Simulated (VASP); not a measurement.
Write the native input for VASP 6.6.1 that does the following.

```
Task                   : relaxation of cell and atoms
Functional             : r2SCAN
Potentials or basis    : VASP PAW PBE potentials, release 64 (Cu, F)
Cutoff                 : 600 eV
k mesh                 : 11 × 11 × 8
Occupations            : gaussian, width 0.05 eV
Spin                   : no spin polarisation
Further INCAR settings : ALGO = Normal; EDIFF = 1e-07; IBRION = 2; EDIFFG = -0.02; NSW = 40; ISIF = 3
```

The structure of CuF lies in POSCAR:

```
CuF
1.0
    2.4710065500      0.0000000000      0.0000000000
    0.0000000000      2.4710065500      0.0000000000
    0.0000000000      0.0000000000      3.4165013900
Cu F
1 1
Direct
    0.0000000000      0.0000000000      0.0000000000
    0.5000000000      0.5000000000      0.5000000000
```

The cell was built by a generator and needn't be a form met in nature.

The input as run:

INCAR

```
SYSTEM = CuF
ALGO = Normal
EDIFF = 1E-7
EDIFFG = -0.02
ENCUT = 600
IBRION = 2
ISIF = 3
ISMEAR = 0
LASPH = .True.
LCHARG = .False.
LMIXTAU = .True.
LREAL = .False.
LWAVE = .False.
METAGGA = R2SCAN
NELM = 60
NSW = 40
PREC = Accurate
SIGMA = 0.05
```

KPOINTS

```
k-points
0
Gamma
  11 11 8
  0 0 0
```

Potentials or basis: VASP PAW PBE potentials, release 64 (Cu, F).

Launch:

```console
$ cat potpaw_PBE.64/Cu/POTCAR potpaw_PBE.64/F/POTCAR > POTCAR
$ mpirun -np 1 vasp_std > vasp.out
```

It gave:

The relaxed volume is 10.27 Å³/atom and the relaxed cell is a = 2.733 Å, b = 2.733 Å, c = 2.749 Å, α = 90.00°, β = 90.00°, γ = 90.00°. The space group after relaxing (to 0.05 Å) is Pm-3m (No. 221). The energy gained by relaxing is 129.3 meV/atom. The ionic steps are 11 and the pressure after relaxing is -0.1 GPa. The band gap on the k mesh is none (metal or under the smearing width).

Caveat: the PAW data sets were made with another functional, which shifts forces and pressure a little; the run has no spin polarisation; semilocal functionals often make such compounds metallic where correlation or magnetic order opens a gap, which also shifts bond lengths.

Wall time 9.9 min on 1 thread of Intel(R) Xeon(R) Platinum 8559C (Emerald Rapids), on a shared host, peak memory 0.17 GiB.
